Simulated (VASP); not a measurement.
# AlSi3Ru16O9 (an interface model) in VASP: core levels with PBE

Aim: the core levels of AlSi3Ru16O9 (an interface model) with PBE.

All numbers are computed with VASP 6.6.1; they aren't measurements. Logs are shortened: lines on timing, memory, paths and dates and some standing lists are left out, and cuts for length are marked.

## (1) Starting point

The cell holds a interface, 29 atoms: a = 5.420 Å, b = 5.420 Å, c = 27.415 Å, α = 90.00°, β = 90.00°, γ = 120.00°.

The cell was built by a generator and needn't be a form met in nature.

## (2) Core levels, PBE

INCAR

```
PREC     = Accurate       # precision mode
ENCUT    = 400            # plane-wave cutoff, eV
EDIFF    = 1E-6           # SCF threshold, eV
ISMEAR   = 0              # smearing method
SIGMA    = 0.1            # smearing width, eV
LREAL    = F              # projectors in reciprocal space
LASPH    = T              # aspherical terms in the spheres
NELM     = 80             # most SCF steps
ALGO     = Normal         # electronic algorithm
ISIF     = 2              # what is computed and relaxed
LWAVE    = F              # write WAVECAR
LCHARG   = F              # write CHGCAR
LDIPOL   = T            
IDIPOL   = 3            
DIPOL    = 0.5 0.5 0.278
GGA      = PE             # functional
ICORELEVEL= 1
```

KPOINTS

```
regular mesh
0
Gamma
  3 3 1
```

POSCAR

```
AlSi3Ru16O9
1.0
    5.4200000000      0.0000000000      0.0000000000
   -2.7100000000      4.6938576900      0.0000000000
    0.0000000000      0.0000000000     27.4150000000
Ru Al Si O
16 1 3 9
Direct
    0.0000000000      0.0000000000      0.2648268200
    0.0260219300      0.5130109700      0.2673429000
    0.4869890300      0.9739780700      0.2673429000
    0.4869890300      0.5130109700      0.2673429000
    0.1673150600      0.3346301200      0.1911111600
    0.1673150600      0.8326849400      0.1911111600
    0.6666666700      0.3333333300      0.1894105300
    0.6653698800      0.8326849400      0.1911111600
    0.0000000000      0.0000000000      0.1105190800
    0.9998660000      0.4999330000      0.1121559200
    0.5000670000      0.0001340000      0.1121559200
    0.5000670000      0.4999330000      0.1121559200
    0.1680084500      0.3360169100      0.0368152800
    0.1680084500      0.8319915500      0.0368152800
    0.6666666700      0.3333333300      0.0364763800
    0.6639830900      0.8319915500      0.0368152800
    0.3333333300      0.6666666700      0.3892043700
    0.3333333300      0.6666666700      0.5079418200
    0.6666666700      0.3333333300      0.5058268700
    0.6666666700      0.3333333300      0.3855359500
    0.6666666700      0.3333333300      0.2993550100
    0.3333333300      0.6666666700      0.4500316600
    0.6666666700      0.3333333300      0.4450408300
    0.5014790700      0.0029581500      0.5258098700
    0.5030737300      0.0061474600      0.3640131600
    0.9970418500      0.4985209300      0.5258098700
    0.9938525400      0.4969262700      0.3640131600
    0.5014790700      0.4985209300      0.5258098700
    0.5030737300      0.4969262700      0.3640131600
```

Potentials or basis: VASP PAW PBE potentials, release 64 (Ru_pv, Al, Si, O).

The run is started by

```
> cat potpaw_PBE.64/Ru_pv/POTCAR potpaw_PBE.64/Al/POTCAR potpaw_PBE.64/Si/POTCAR potpaw_PBE.64/O/POTCAR > POTCAR
> mpirun -np 1 vasp_std > vasp.out
```

OUTCAR:

```text
PREC = Accurate
   ENCUT = 400
   EDIFF = 1E-6
   ISMEAR = 0
   LREAL = F
   LASPH = T
   NELM = 80
   ISIF = 2
   GGA = PE

 ion  position               nearest neighbor table
   1  0.000  0.000  0.265-   6 2.56   8 2.56   5 2.56   3 2.71   2 2.71   4 2.71   4 2.71   3 2.71
                             2 2.71
   2  0.026  0.513  0.267-  21 1.90   4 2.50   3 2.50   6 2.57   5 2.57  27 2.65   1 2.71   1 2.71
                             7 2.72   4 2.92   3 2.92
   3  0.487  0.974  0.267-  21 1.90   4 2.50   2 2.50   6 2.57   8 2.57  25 2.65   1 2.71   1 2.71
                             7 2.72   2 2.92   4 2.92
   4  0.487  0.513  0.267-  21 1.90   2 2.50   3 2.50   5 2.57   8 2.57  29 2.65   1 2.71   1 2.71
                             7 2.72   2 2.92   3 2.92
   5  0.167  0.335  0.191-   1 2.56   4 2.57   2 2.57  10 2.67  12 2.67   6 2.70   8 2.70   7 2.71
                             7 2.71   9 2.71   6 2.72   8 2.72
   6  0.167  0.833  0.191-   1 2.56   3 2.57   2 2.57  11 2.67  10 2.67   8 2.70   5 2.70   7 2.71
                             7 2.71   9 2.71   8 2.72   5 2.72
   7  0.667  0.333  0.189-  10 2.63  11 2.63  12 2.63   5 2.71   8 2.71   6 2.71   6 2.71   5 2.71
                             8 2.71   2 2.72   3 2.72   4 2.72
   8  0.665  0.833  0.191-   1 2.56   4 2.57   3 2.57  11 2.67  12 2.67   6 2.70   5 2.70   7 2.71
                             7 2.71   9 2.71   6 2.72   5 2.72
   9  0.000  0.000  0.111-  14 2.56  16 2.56  13 2.56  11 2.71  11 2.71  12 2.71  10 2.71  10 2.71
[... 4 lines left out ...]
                             9 2.71   9 2.71  12 2.71  10 2.71
  12  0.500  0.500  0.112-  13 2.59  16 2.59  15 2.60   7 2.63   5 2.67   8 2.67  10 2.71  11 2.71
                             9 2.71   9 2.71  10 2.71  11 2.71
  13  0.168  0.336  0.037-   9 2.56  10 2.59  12 2.59  14 2.69  16 2.69  15 2.71  15 2.71  14 2.73
                            16 2.73
  14  0.168  0.832  0.037-   9 2.56  11 2.59  10 2.59  16 2.69  13 2.69  15 2.71  15 2.71  16 2.73
                            13 2.73
  15  0.667  0.333  0.036-  10 2.60  11 2.60  12 2.60  13 2.71  16 2.71  14 2.71  14 2.71  13 2.71
                            16 2.71
  16  0.664  0.832  0.037-   9 2.56  11 2.59  12 2.59  14 2.69  13 2.69  15 2.71  15 2.71  14 2.73
                            13 2.73
  17  0.333  0.667  0.389-  22 1.67  27 1.74  25 1.74  29 1.74  20 3.13  20 3.13  20 3.13  18 3.26

  18  0.333  0.667  0.508-  22 1.59  26 1.65  28 1.65  24 1.65  19 3.13  19 3.13  19 3.13  17 3.26

  19  0.667  0.333  0.506-  26 1.64  24 1.64  28 1.64  23 1.67  18 3.13  18 3.13  18 3.13
  20  0.667  0.333  0.386-  23 1.63  27 1.65  25 1.65  29 1.65  21 2.36  17 3.13  17 3.13  17 3.13

  21  0.667  0.333  0.299-   2 1.90   3 1.90   4 1.90  20 2.36
  22  0.333  0.667  0.450-  18 1.59  17 1.67
  23  0.667  0.333  0.445-  20 1.63  19 1.67
  24  0.501  0.003  0.526-  19 1.64  18 1.65
  25  0.503  0.006  0.364-  20 1.65  17 1.74   3 2.65
  26  0.997  0.499  0.526-  19 1.64  18 1.65
  27  0.994  0.497  0.364-  20 1.65  17 1.74   2 2.65
  28  0.501  0.499  0.526-  19 1.64  18 1.65
  29  0.503  0.497  0.364-  20 1.65  17 1.74   4 2.65

  LATTYP: Found a hexagonal cell.
 ALAT       =     5.4200000000
 C/A-ratio  =     5.0581180812

  Lattice vectors:

 A1 = (   5.4200000000,   0.0000000000,   0.0000000000)
 A2 = (  -2.7100000000,   4.6938576900,   0.0000000000)
 A3 = (   0.0000000000,   0.0000000000,  27.4150000000)

Analysis of symmetry for initial positions (statically):
=====================================================================
 Subroutine PRICEL returns:
 Original cell was already a primitive cell.

 Routine SETGRP: Setting up the symmetry group for a
 hexagonal supercell.

 Subroutine GETGRP returns: Found  6 space group operations
 (whereof  6 operations were pure point group operations)
 out of a pool of 24 trial point group operations.

The static configuration has the point symmetry C_3v.

Analysis of symmetry for dynamics (positions and initial velocities):
=====================================================================
 Subroutine PRICEL returns:
 Original cell was already a primitive cell.

 Routine SETGRP: Setting up the symmetry group for a
 hexagonal supercell.

 Subroutine GETGRP returns: Found  6 space group operations
 (whereof  6 operations were pure point group operations)
 out of a pool of 24 trial point group operations.

The dynamic configuration has the point symmetry C_3v.

 Subroutine INISYM returns: Found  6 space group operations
 (whereof  6 operations are pure point group operations),
 and found     1 'primitive' translations

[... 121 lines left out ...]
   LNONCOLLINEAR =      F non collinear calculations
   LSORBIT =      F    spin-orbit coupling
   LASPH  =      T    aspherical Exc in radial PAW
   ENCUT  =  400.0 eV  29.40 Ry    5.42 a.u.   8.84  8.84 44.71*2*pi/ulx,y,z
   NELM   =     80;   NELMIN=  2; NELMDL= -5     # of ELM steps
   EDIFF  = 0.1E-05   stopping-criterion for ELM
   LREAL  =      F    real-space projection
   EDIFFG = 0.1E-04   stopping-criterion for IOM
   NSW    =      0    number of steps for IOM
   IBRION =     -1    ionic relax: 0-MD 1-quasi-New 2-CG
   NFREE  =      0    steps in history (QN), initial steepest desc. (CG)
   ISIF   =      2    stress and relaxation
   ISYM   =      2    0-nonsym 1-usesym 2-fastsym
   POTIM  = 0.5000    time-step for ionic-motion
   TEBEG  =    0.0;   TEEND  =   0.0 temperature during run
   PSTRESS=    0.0 pullay stress
   NELECT =     293.0000    total number of electrons
   NUPDOWN=      -1.0000    fix difference up-down
   EMIN   =  10.00;   EMAX   =-10.00  energy-range for DOS
   EFERMI =   0.00;   METHOD = LEGACY
   ISMEAR =     0;   SIGMA  =   0.10  broadening in eV -4-tet -1-fermi 0-gaus
   EFERMI_NEDOS =   21; number of points for ismear=-14 and -15
   IALGO  =     38    algorithm
   IMIX   =      4    mixing-type and parameters
     AMIX     =   0.40;   BMIX     =  1.00
     AMIX_MAG =   1.60;   BMIX_MAG =  1.00
  volume/ion in A,a.u.               =      24.05       162.30
  Fermi-wavevector in a.u.,A,eV,Ry     =   1.226097  2.316988 20.453832  1.503314
  Thomas-Fermi vector in A             =   2.361111
   LORBIT       =      0    0 simple, 1 ext, 2 COOP (PROOUT), +10 PAW based schemes
   GGA     = PE    functional components
   LHFCALC =     F    Hartree Fock is set to
   AEXX    =    0.0000 exact exchange contribution
   IVDW    =     0    specifies the selected vdW correction
   LEPSILON=     F    determine dielectric tensor
   LRPA    =     F    only Hartree local field effects (RPA)
 non-spin polarized calculation
 Gauss-broadening in eV      SIGMA  =   0.10
  energy-cutoff  :      400.00
  volume of cell :      697.46
 maximum number of plane-waves:     12699
 NGX is ok and might be reduce to    36
   NGX = 17   NGY = 17   NGZ = 89

 dipolmoment           0.000000      0.000000     -0.196528 electrons x Angstroem

 number of electron     292.9999942 magnetization

 dipolmoment           0.000000      0.000000      0.392601 electrons x Angstroem

 Free energy of the ion-electron system (eV)
  ---------------------------------------------------
  ext. energy  EPLUGINS =         0.00000000
  ---------------------------------------------------
  free energy    TOTEN  =      -238.29296910 eV

  energy without entropy =     -238.16997604  energy(sigma->0) =     -238.23147257

 the core state eigenenergies are
   1-  1s -21928.1474  2s  -3148.4463  2p  -2818.9844  3s   -550.1755  3p   -441.9477
       3d   -267.9328  4s    -70.9223
   2-  1s -21928.7971  2s  -3149.1805  2p  -2819.7118  3s   -550.8925  3p   -442.6647
       3d   -268.6562  4s    -71.5971
   3-  1s -21928.7971  2s  -3149.1805  2p  -2819.7118  3s   -550.8925  3p   -442.6647
       3d   -268.6562  4s    -71.5971
   4-  1s -21928.7971  2s  -3149.1805  2p  -2819.7118  3s   -550.8925  3p   -442.6647
       3d   -268.6562  4s    -71.5971
   5-  1s -21928.9363  2s  -3149.3332  2p  -2819.8647  3s   -551.0110  3p   -442.7832
       3d   -268.7787  4s    -71.6466
   6-  1s -21928.9363  2s  -3149.3332  2p  -2819.8647  3s   -551.0110  3p   -442.7832
       3d   -268.7787  4s    -71.6466
   7-  1s -21928.8414  2s  -3149.2150  2p  -2819.7482  3s   -550.8956  3p   -442.6678
       3d   -268.6618  4s    -71.5350
   8-  1s -21928.9363  2s  -3149.3332  2p  -2819.8647  3s   -551.0110  3p   -442.7832
       3d   -268.7787  4s    -71.6466
   9-  1s -21928.7613  2s  -3149.1471  2p  -2819.6791  3s   -550.8380  3p   -442.6102
[... 14 lines left out ...]
       3d   -268.2724  4s    -71.1473
  17-  1s  -1501.1831  2s    -98.6892  2p    -60.1321
  18-  1s  -1777.9896  2s   -131.4242  2p    -87.4818
  19-  1s  -1778.5918  2s   -131.9148  2p    -87.9797
  20-  1s  -1778.3757  2s   -131.8624  2p    -87.9168
  21-  1s   -506.0742
  22-  1s   -501.7456
  23-  1s   -503.0381
  24-  1s   -502.5910
  25-  1s   -502.9421
  26-  1s   -502.5910
  27-  1s   -502.9421
  28-  1s   -502.5910
  29-  1s   -502.9420

 E-fermi :   1.6577     XC(G=0):  -7.1996

 val. band max:        1.6392809198   @ k =   0.0000   0.0000   0.0000
 cond. band min:       1.6796234954   @ k =   0.0000   0.0000   0.0000
 fundamental gap:      0.0403425756
 Fermi energy:         1.6577109371

 k-point     1 :       0.0000    0.0000    0.0000
  band No.  band energies     occupation
      1     -42.4798      2.00000
      2     -42.1250      2.00000
      3     -42.1250      2.00000
      4     -42.1166      2.00000
      5     -42.1110      2.00000
      6     -42.0629      2.00000
[... 472 lines left out ...]
    157       2.3847      0.00000
    158       2.4099      0.00000
 [bands above 158 left out]

------------------------ aborting loop because EDIFF is reached ----------------------------------------

 vacuum level on the upper side and lower side of the slab       (xc-potential included)         0.788        -1.956

  FORCE on cell =-STRESS in cart. coord.  units (eV):
  Direction    XX          YY          ZZ          XY          YZ          ZX
  --------------------------------------------------------------------------------------
  -------------------------------------------------------------------------------------
  Total        1.9337267      1.9337267     -3.2765716     -0.0000000      0.0000000     -0.0000000
  in kB        4.4420989      4.4420989     -7.5268419     -0.0000000      0.0000000     -0.0000000
  external PRESSURE =       0.4524520 kB  Pullay stress =       0.0000000 kB

 VOLUME and BASIS-vectors are now :
 -----------------------------------------------------------------------------
  energy-cutoff  :      400.00
  volume of cell :      697.46
      direct lattice vectors                 reciprocal lattice vectors
     5.420000000  0.000000000  0.000000000     0.184501845  0.106522190  0.000000000
    -2.710000000  4.693857690  0.000000000     0.000000000  0.213044380  0.000000000
     0.000000000  0.000000000 27.415000000     0.000000000  0.000000000  0.036476382

 POSITION                                       TOTAL-FORCE (eV/Angst)
 -----------------------------------------------------------------------------------
      0.00000      0.00000      7.26023        -0.000000     -0.000000     -0.214430
     -1.24922      2.40800      7.32921        -0.017410     -0.010052      0.065402
     -0.00000      4.57171      7.32921        -0.000000      0.020103      0.065402
      1.24922      2.40800      7.32921         0.017410     -0.010052      0.065402
      0.00000      1.57071      5.23931         0.000000     -0.066909     -0.103259
     -1.34973      3.90850      5.23931        -0.057945      0.033455     -0.103259
[... 21 lines left out ...]
      1.36702      2.33999     14.41508        -0.010190      0.005883      0.009162
      1.37999      2.33250      9.97942        -0.016131      0.009313      0.026046
 -----------------------------------------------------------------------------------
    total drift:                                0.000173     -0.000099      0.003939

  FREE ENERGIE OF THE ION-ELECTRON SYSTEM (eV)
  ---------------------------------------------------
  free  energy   TOTEN  =      -238.2929691035 eV

  energy  without entropy=     -238.1699760448  energy(sigma->0) =     -238.23147257

 vacuum level on the upper side and lower side of the slab         8.782         5.976
```

It took 11 min on 1 thread of Intel Xeon Platinum 8488C (Sapphire Rapids), shared host; peak memory 0.63 GiB.

What came out:

| Quantity | Value |
| --- | --- |
| Free energy | -238.2930 eV |
| Largest force | 0.407 eV/Å |
| Band gap on the k mesh | none (metal or under the smearing width) |

Forces in eV/Å, atoms in the order of the input:
```
Ru   0.000  0.000 -0.214
Ru  -0.017 -0.010  0.065
Ru   0.000  0.020  0.065
Ru   0.017 -0.010  0.065
Ru   0.000 -0.067 -0.103
Ru  -0.058  0.033 -0.103
Ru   0.000  0.000  0.105
Ru   0.058  0.033 -0.103
Ru   0.000  0.000  0.407
Ru   0.051  0.029 -0.033
Ru   0.000 -0.058 -0.033
Ru  -0.051  0.029 -0.033
Ru   0.000 -0.029 -0.170
Ru  -0.025  0.015 -0.170
Ru   0.000  0.000  0.149
Ru   0.025  0.015 -0.170
Al   0.000  0.000  0.007
Si   0.000  0.000  0.164
Si   0.000  0.000  0.110
Si   0.000  0.000  0.042
O    0.000  0.000 -0.135
O    0.000  0.000 -0.041
O    0.000  0.000  0.023
O    0.000 -0.012  0.009
O    0.000 -0.019  0.026
O    0.010  0.006  0.009
O    0.016  0.009  0.026
O   -0.010  0.006  0.009
O   -0.016  0.009  0.026
```

Levels at points of the mesh, in eV from the Fermi level:
```csv
k point,band 145,band 146,band 147,band 148,band 149,band 150
"(0.00, 0.00, 0.00)",0.58,0.68,0.89,0.89,0.95,1.00
```

Core levels (eV, on the scale of the bands):
| atom | levels |
| --- | --- |
| 1 Ru | 1s -21928.1, 2s -3148.4, 2p -2819.0, 3s -550.2, 3p -441.9, 3d -267.9, 4s -70.9 |
| 2 Ru | 1s -21928.8, 2s -3149.2, 2p -2819.7, 3s -550.9, 3p -442.7, 3d -268.7, 4s -71.6 |
| 3 Ru | 1s -21928.8, 2s -3149.2, 2p -2819.7, 3s -550.9, 3p -442.7, 3d -268.7, 4s -71.6 |
| 4 Ru | 1s -21928.8, 2s -3149.2, 2p -2819.7, 3s -550.9, 3p -442.7, 3d -268.7, 4s -71.6 |
| 5 Ru | 1s -21928.9, 2s -3149.3, 2p -2819.9, 3s -551.0, 3p -442.8, 3d -268.8, 4s -71.6 |
| 6 Ru | 1s -21928.9, 2s -3149.3, 2p -2819.9, 3s -551.0, 3p -442.8, 3d -268.8, 4s -71.6 |

Caveat: the k mesh is coarse (spacing up to 0.45 Å⁻¹), so the values aren't converged; the cutoff is under 1.25 times the usual one of these potentials, so pressure, stress and relaxed cells hold a basis-set (Pulay) error; an odd number of electrons without spin polarisation forces a metal; a magnetic or distorted state may lie lower.
